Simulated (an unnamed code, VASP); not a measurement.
# KLiMgF4 in two plane-wave programs

Aim: how closely do two programs agree when they are given the same cell, functional and k mesh? The cell is invented: As first built, before any earlier steps moved the atoms or strained the cell (in the runner's words): Li for half of the K in the K2MgF4 structure of space group I4/mmm. It may not be a known or stable phase. The two relaxations start from unlike cells of this crystal (the structure described is the unnamed code's start), so only their ends are compared.

Method: plane waves, with VASP 6.6.1 beside it; PBE, in the unnamed code.

### 1. The starting structure

Symmetry: I4mm, No. 107, tetragonal system. The conventional cell has a = 3.692 Å, b = 3.692 Å, c = 12.252 Å, α = 90.00°, β = 90.00°, γ = 90.00°. Nearest to Li lie 1 F at 2.45 Å. Nearest to K lie 9 F at 2.45 to 2.61 Å. Nearest to Mg lie 6 F at 1.85 to 1.87 Å. Nearest to F lie 2 Mg at 1.85 Å and 2 Li at 2.58 Å and 2 K at 2.58 Å. Nearest to F lie 1 Mg at 1.87 Å and 1 Li at 2.45 Å and 4 K at 2.61 Å. Nearest to F lie 1 Mg at 1.87 Å and 1 K at 2.45 Å. It derives from K2MgF4. As first built, before any earlier steps moved the atoms or strained the cell (in the runner's words): Li for half of the K in the K2MgF4 structure of space group I4/mmm. Farther neighbours and most contacts between anions are not listed.

### 2. The unnamed code: relaxation of cell and atoms, PBE

The unnamed code runs on its default PAW (the set named soft_2) files.

The relaxed volume is the usual yardstick between codes: in a stiff, nearly cubic crystal its relative difference is about their pressure difference at one cell divided by the bulk modulus.

Input file input.yaml:

```yaml
crystal:
  lattice:
    - [-1.8459704117, 1.8459704117, 6.1260549683]
    - [1.8459704117, -1.8459704117, 6.1260549683]
    - [1.8459704117, 1.8459704117, -6.1260549683]
  atoms:
    - { symbol: Li, position: [0.6476623, 0.6476623, 0.0] }
    - { symbol: K, position: [0.3523377, 0.3523377, 0.0] }
    - { symbol: Mg, position: [0.0, 0.0, 0.0] }
    - { symbol: F, position: [0.5, 0.0, 0.5] }
    - { symbol: F, position: [0.0, 0.5, 0.5] }
    - { symbol: F, position: [0.84752808, 0.84752808, 0.0] }
    - { symbol: F, position: [0.15247192, 0.15247192, 0.0] }
kpoints:
  mp_grid: { grid: [8, 8, 8] }
scf:
  occupations: { method: gaussian, width: 0.03 }
hamiltonian:
  xc: pbe
output:
  forces: true
  stress: true
relax:
  f_tol: 0.02
  max_steps: 60
  cell: {}
```

Launch:

```sh
$ dft run input.yaml --threads 2 --pin off --max-ram 4096MiB --backend cpu --events-out ev --progress --plain --runs-dir out
```

Numbers of over 12 decimals in the logs are rounded to 6 here.

Log:

```text
basis.fft_grid_basis auto: the FFT boxes are laid along the combinations [[1, 0, 1], [0, 1, 1], [0, 0, 1]] of the cell's own vectors, 3.692, 3.692 and 6.659 Å long. The dense box has 25×25×45 points. Along the cell's own vectors, as sized, it would have 45×45×45, 3.24 times as many. Of the 8 symmetry operations that the crystal satisfies within crystal.symmetry.tolerance (time reversal apart; of a slab, those that ke [...]
Engine: dft, x86_64-unknown-linux-gnu
Pseudopotentials: kind: paw
Pseudopotential: Li, paw, valence charge 3, recommended cutoff 420 eV (normal), Li.paw
Pseudopotential: K, paw, valence charge 9, recommended cutoff 420 eV (normal), K.paw
Pseudopotential: Mg, paw, valence charge 10, recommended cutoff 420 eV (normal), Mg.paw
Pseudopotential: F, paw, valence charge 7, recommended cutoff 420 eV (normal), F.paw
Functional definition: PBE
  parameter kappa = 0.804
  parameter beta = 0.066725
  exchange = pbe_x(kappa = kappa, mu = beta*pi^2/3)
  correlation = pbe_c(beta = beta)
Crystal: 7 atoms, lattice volume = 83.501 Å³
Basis set: ecut = 420 eV, 1649 PW (Γ), FFT grids on a1+a3, a2+a3, a3, exchange–correlation on 50×50×90 points (8 copies of the dense FFT grid, shifted against one another)
Bands: 32, of which v1, the nominal top of the filled ones, is band 25 counted from 1 (24 counted from 0)
Symmetry: 8 space group operations
Space group: I4mm (ITA 107), of the structure as read, at distance tolerance 4.4e-5 Å
k-points: 59 of 512 (time reversal used)
Non-local potential: Li, projectors of the file, l = 0: 3, l = 1: 2, l = 2: 1
Non-local potential: K, projectors of the file, l = 0: 3, l = 1: 2, l = 2: 2
Non-local potential: Mg, projectors of the file, l = 0: 3, l = 1: 2, l = 2: 1
Non-local potential: F, projectors of the file, l = 0: 2, l = 1: 2, l = 2: 1
PAW form: soft (Blöchl's): semilocal exchange-correlation on the pseudo side does not see the compensation charge
PAW one-centre angular grid: Li, 110 points (default); XC on 64 Gauss nodes
PAW one-centre angular grid: K, 110 points (default); XC on 64 Gauss nodes
PAW one-centre angular grid: Mg, 110 points (default); XC on 64 Gauss nodes
PAW one-centre angular grid: F, 110 points (default); XC on 64 Gauss nodes
Initial density: superposition of atomic densities (neutral atoms: chi_scale 0, normalization atom), corrected by the library's trained network
Initial wavefunctions: pseudopotential atomic-orbital guess
Functional: x = pbe(κ = 0.804, μ = 0.219515), c = pbe(β = 0.066725)
SCF iter   1: F=—  HF=-6908.810754 eV  |F-HF|=—  |Δ(HF+E_count)|=         —  Δρ=1.38e-3  dr2=1.13e-3  ethr=1.77e-3  ⟨swp⟩=7.0  Hψ=9176  notcnv=0  defer=9
preconditioner: auto → Resta (q_TF=auto, 2.505 Å⁻¹)  ε∞=2.9  [insulator: Δε(μ)=6.561 eV  Ē_g=18.696 eV  σ=0.030 eV  W_gap=1.00  n_scr=24 (ndim 8)  ℏωp=25.7 eV  f_vac=0.141  D(μ)=0.00/eV (n_scr^D=0)  ε∞_Penn≈2.9]
SCF iter   2: F=—  HF=-6908.810035 eV  |F-HF|=—  |Δ(HF+E_count)|=   7.19e-4  Δρ=7.08e-4  dr2=2.23e-4  ethr=2.26e-6  ⟨swp⟩=2.6  Hψ=3840  notcnv=0  defer=75
SCF iter   3: F=—  HF=-6908.810055 eV  |F-HF|=—  |Δ(HF+E_count)|=   1.94e-5  Δρ=2.92e-4  dr2=5.74e-5  ethr=4.45e-7  ⟨swp⟩=3.0  Hψ=3397  notcnv=0  defer=75
SCF iter   4: F=—  HF=-6908.809813 eV  |F-HF|=—  |Δ(HF+E_count)|=   2.41e-4  Δρ=8.31e-5  dr2=4.54e-6  ethr=1.15e-7  ⟨swp⟩=2.0  Hψ=3234  notcnv=0  defer=75
SCF iter   5: F=—  HF=-6908.809813 eV  |F-HF|=—  |Δ(HF+E_count)|=   3.66e-8  Δρ=3.53e-5  dr2=8.75e-7  ethr=9.07e-9  ⟨swp⟩=2.0  Hψ=3234  notcnv=0  defer=75
SCF iter   6: F=—  HF=-6908.809814 eV  |F-HF|=—  |Δ(HF+E_count)|=   1.48e-7  Δρ=1.39e-5  dr2=1.07e-7  ethr=1.75e-9  ⟨swp⟩=2.0  Hψ=2725  notcnv=0  defer=75
SCF iter   7: F=-6908.809814 eV  HF=-6908.809814 eV  |F-HF|=8.00e-10  |Δ(HF+E_count)|=   1.18e-9  Δρ=5.37e-6  dr2=1.72e-8  ethr=2.00e-10  ⟨swp⟩=4.0  Hψ=6195  notcnv=0
SCF 1 converged in 7 iterations: F = -6908.809814 eV  dr2 = 1.72e-8
  greatest PAW one-centre occupation: 1.000 electrons in one spin orbital (limit 2), on the Mg atom at site 2 (counted from 0), in its partial waves of l = 1
relax step   1: F+E_penalty+E_count = -6908.80981351 eV  Δ(F+E_penalty+E_count) = +0.000e0 eV  max|allowed force component| = 2.230e0 eV/Å  Δτ_max = 0.0000 Å  P = +14.983 GPa  Ω = 83.501 Å³  (7 SCF iters, dr2 threshold 1.00e-7 eV, accepted)
[...]
relax step  20: F+E_penalty+E_count = -6909.71863571 eV  Δ(F+E_penalty+E_count) = +1.625e-4 eV  max|allowed force component| = 4.030e-3 eV/Å  Δτ_max = 0.0026 Å  P = -0.003 GPa  Ω = 97.933 Å³  energy of the carried Pulay correction = -1.015e-2 eV  (4 SCF iters, dr2 threshold 1.31e-7 eV, accepted)
[...]
relax step  21: F+E_penalty+E_count = -6909.72960779 eV  Δ(F+E_penalty+E_count) = -1.097e-2 eV  max|allowed force component| = 4.160e-3 eV/Å  Δτ_max = 0.0000 Å  P = +0.061 GPa  Ω = 97.933 Å³  stress off target by 1.01e-1 GPa  SCF on the basis re-selected at this cell (its energy is not comparable with the rows above)  (7 SCF iters)
[...]
relax step  22: F+E_penalty+E_count = -6909.72931583 eV  Δ(F+E_penalty+E_count) = +2.920e-4 eV  max|allowed force component| = 5.577e-3 eV/Å  Δτ_max = 0.0023 Å  P = -0.003 GPa  Ω = 98.058 Å³  energy of the carried Pulay correction = -3.676e-4 eV  (5 SCF iters, dr2 threshold 2.53e-8 eV, accepted)
[...]
relax step  23: F+E_penalty+E_count = -6909.72964875 eV  Δ(F+E_penalty+E_count) = -3.329e-4 eV  max|allowed force component| = 5.593e-3 eV/Å  Δτ_max = 0.0000 Å  P = -0.001 GPa  Ω = 98.058 Å³  stress off target by 1.66e-2 GPa  SCF on the basis re-selected at this cell (its energy is not comparable with the rows above)  (7 SCF iters)
basis re-selected at this cell: Δ(F+E_penalty+E_count) = -3.329e-4 eV, ΔP = +0.002 GPa vs the last step (what re-selecting the basis moved, of the pressure what is left beyond the Pulay correction that the steps carried, after the strain that the cell walked since its last selection, with what the two solves' SCF thresholds leave and, on support functions, any second-order correction that the steps lacked; it is no m [...]
SCF converged after 7 iterations
Free energy (F): -6909.729649 eV
Harris-Foulkes:  -6909.729649 eV  (|F-HF|=2.73e-12)
Internal energy: -6909.729649 eV  (E = F + TS)
E sigma→0 (E₀):  -6909.729649 eV
Fermi energy:    3.894038 eV
--- Per-component energies (eV) ---
  E_band       = -698.490905
  E_kinetic    = 1183.299583
  E_local      = -5211.222523  (includes V_loc(G=0)·N_el)
  E_nonlocal   = 367.823868
  E_hartree    = 1962.569344
  E_xc         = -497.776983
  E_vxc        = -629.922614  (∫ρ·V_xc dr)
  E_paw        = -1897.410949  (= ΣΔE_a)
  E_vpaw       = -333.616143  (= ΣTr[D̂ρ^β])
  E_aug_tail   = 0.008244  (compensation charges beyond the density's cutoff)
  E_ewald      = -2817.020233
  E_smearing   = -0.000000  (= −TS)
  E_closure    = -0.000000  (closes the sum)
  Σ components = -6909.729649   (vs F -6909.729649, Δ=0.00e0)
--- Forces (eV/Å), atoms counted from 1 ---
  atom   1  Li     0.00000000     0.00000000     0.00041868
  atom   2  K     -0.00000000     0.00000000    -0.00409643
  atom   3  Mg    -0.00000000    -0.00000000    -0.00559428
  atom   4  F     -0.00000000    -0.00000000     0.00279537
  atom   5  F      0.00000000    -0.00000000     0.00279537
  atom   6  F      0.00000000     0.00000000     0.00183804
  atom   7  F      0.00000000     0.00000000     0.00183380
  max |Σ_I F_I| component: 9.45e-6 eV/Å
--- Stress (GPa, compression-positive) ---
        0.007499       0.000000      -0.000000
        0.000000       0.007499      -0.000000
       -0.000000       0.000000      -0.016619
  P = ⅓ Tr σ = -0.0005 GPa (-0.005 kbar)
--- Relaxed structure (20 steps of the walk, 18 accepted, 3 SCFs on fresh bases) ---
  F+E_penalty+E_count = -6909.72964875 eV   max|allowed force component| = 5.593e-3 eV/Å   (the final SCF, on the basis selected at the relaxed cell)
  cell:  # Å, volume = 98.0584 Å³
    - [-1.980443, 1.980443, 6.250287]
    - [1.980443, -1.980443, 6.250287]
    - [1.980443, 1.980443, -6.250287]
  atoms:
    - { symbol: Li, position: [0.673617, 0.673617, 0] }
    - { symbol: K, position: [0.352123, 0.352123, 0] }
    - { symbol: Mg, position: [0.00200875, 0.00200875, 0] }
    - { symbol: F, position: [0.497082, -0.00291801, 0.5] }
    - { symbol: F, position: [-0.00291801, 0.497082, 0.5] }
    - { symbol: F, position: [0.820836, 0.820836, 0] }
    - { symbol: F, position: [0.157252, 0.157252, 0] }
```

Elapsed: 72 s, on 2 threads of Intel Xeon 6975P-C (Granite Rapids), shared host; peak memory 0.51 GiB.

### 3. VASP: relaxation of cell and atoms, PBE

Its own start cell and the same functional, mesh and smearing now go to VASP, with its own data sets.

Lines of VASP's logs that name or quote its potential files are left out.

Input file INCAR:

```
SYSTEM = KLiMgF4
PREC = Accurate
ENCUT = 750
EDIFF = 1E-07
NELM = 120
ISMEAR = 0
SIGMA = 0.03
LREAL = .FALSE.
ALGO = Normal
GGA = PE
NBANDS = 28
LORBIT = 11
LWAVE = .FALSE.
LCHARG = .FALSE.
ISIF = 3
IBRION = 2
NSW = 80
EDIFFG = -0.005
LASPH = .TRUE.
GGA_COMPAT = .FALSE.
NELMIN = 4
EFERMI = MIDGAP
KPAR = 2
```

Input file POSCAR:

```
KLiMgF4
1.0
   -1.9738277800      1.9738277800      6.2278825050
    1.9738277800     -1.9738277800      6.2278825050
    1.9738277800      1.9738277800     -6.2278825050
Li K Mg F
1 1 1 4
Direct
    0.6724067382      0.6724067382      0.0000000000
    0.3520281342      0.3520281342      0.0000000000
    0.0015939711      0.0015939711      0.0000000000
    0.4976996538      0.9976996538      0.5000000000
    0.9976996538      0.4976996538      0.5000000000
    0.8214139955      0.8214139955      0.0000000000
    0.1571578534      0.1571578534      0.0000000000
```

Input file KPOINTS:

```
Automatic mesh
0
Gamma
8 8 8
0 0 0
```

Potentials, in the order of the species: Li_sv, K_sv, Mg and F (PBE family, release 64).

Launch:

```sh
$ mpirun -np 2 vasp_std
```

Log:

```text
[banner, memory and clock lines left out]
running    2 mpi-ranks, on    1 nodes
 distrk:  each k-point on    1 cores,    2 groups
 distr:  one band on    1 cores,    1 groups

 POSCAR found type information on POSCAR LiK MgF
 POSCAR found :  4 types and       7 ions
 LDA part: xc-table for (Slater+PW92), standard interpolation
 POSCAR, INCAR and KPOINTS ok, starting setup
 FFT: planning ... GRIDC
 FFT: planning ... GRID_SOFT
 FFT: planning ... GRID
 WAVECAR not read
 entering main loop
       N       E                     dE             d eps       ncg     rms          rms(c)
DAV:   1     0.407113281516E+03    0.40711E+03   -0.27105E+04  3312   0.193E+03
DAV:   2    -0.739376013618E+01   -0.41451E+03   -0.40303E+03  4024   0.438E+02
DAV:   3    -0.332591109665E+02   -0.25865E+02   -0.25765E+02  4212   0.107E+02
DAV:   4    -0.361682379296E+02   -0.29091E+01   -0.29018E+01  6452   0.178E+01
DAV:   5    -0.361937839132E+02   -0.25546E-01   -0.25545E-01  3980   0.212E+00    0.109E+01
DAV:   6    -0.329219894338E+02    0.32718E+01   -0.13984E+01  3644   0.224E+01    0.494E+00
DAV:   7    -0.329084096688E+02    0.13580E-01   -0.38813E-01  4816   0.365E+00    0.304E+00
DAV:   8    -0.329183444488E+02   -0.99348E-02   -0.13173E-01  3752   0.332E+00    0.399E-01
DAV:   9    -0.329198083252E+02   -0.14639E-02   -0.25383E-02  5048   0.955E-01    0.180E-01
DAV:  10    -0.329210943951E+02   -0.12861E-02   -0.20187E-03  4104   0.281E-01    0.108E-01
DAV:  11    -0.329215530634E+02   -0.45867E-03   -0.89331E-04  4088   0.233E-01    0.241E-02
DAV:  12    -0.329215608433E+02   -0.77799E-05   -0.67976E-05  4584   0.621E-02    0.111E-02
DAV:  13    -0.329215625831E+02   -0.17398E-05   -0.12210E-05  4516   0.252E-02    0.477E-03
DAV:  14    -0.329215628123E+02   -0.22925E-06   -0.35156E-06  4036   0.172E-02    0.290E-03
DAV:  15    -0.329215627466E+02    0.65755E-07   -0.95245E-07  4052   0.661E-03
   1 F= -.32921563E+02 E0= -.32921563E+02  d E =-.329216E+02
[...]
2 F= -.32921649E+02 E0= -.32921649E+02  d E =-.859311E-04
[...]
3 F= -.32921662E+02 E0= -.32921662E+02  d E =-.996603E-04
[...]
4 F= -.32921664E+02 E0= -.32921664E+02  d E =-.100855E-03
[...]
5 F= -.32921675E+02 E0= -.32921675E+02  d E =-.111036E-04
[...]
6 F= -.32921676E+02 E0= -.32921676E+02  d E =-.124587E-04
 curvature:  -0.96 expect dE=-0.408E-05 dE for cont linesearch -0.728E-09
 trial: gam= 0.26040 g(F)=  0.406E-05 g(S)=  0.167E-06 ort = 0.113E-06 (trialstep = 0.124E+01)
 search vector abs. value=  0.543E-05
 bond charge predicted
       N       E                     dE             d eps       ncg     rms          rms(c)
DAV:   1    -0.329216786617E+02   -0.25688E-05   -0.16192E-03  3312   0.275E-01    0.867E-03
DAV:   2    -0.329216804474E+02   -0.17857E-05   -0.29884E-05  3756   0.372E-02    0.381E-03
DAV:   3    -0.329216802779E+02    0.16953E-06   -0.93662E-07  5084   0.705E-03    0.213E-03
DAV:   4    -0.329216802333E+02    0.44629E-07   -0.12462E-07  2564   0.317E-03
   7 F= -.32921680E+02 E0= -.32921680E+02  d E =-.417257E-05
 trial-energy change:   -0.000004  1 .order   -0.000004   -0.000005   -0.000003
 step:   3.6376(harm=  3.6376)  dis= 0.00126  next Energy=   -32.921684 (dE=-0.775E-05)
 reached required accuracy - stopping structural energy minimisation
```

[end of part 1 of 2]

[Lines on the potential files, build, host, timing and source positions are cut from VASP's logs without a mark.]

[Logs are printed without paths, hosts, clocks, repeated set-up lines and the standing remarks that a program may print on its own settings, such as how far it seeks lower states.]

[Hosts, paths, dates, database ids (printed as entryN), source tags and the programs' standing remarks are cut or masked in the printed files.]

[VASP runs that did not converge can be left out without a line of their own.]
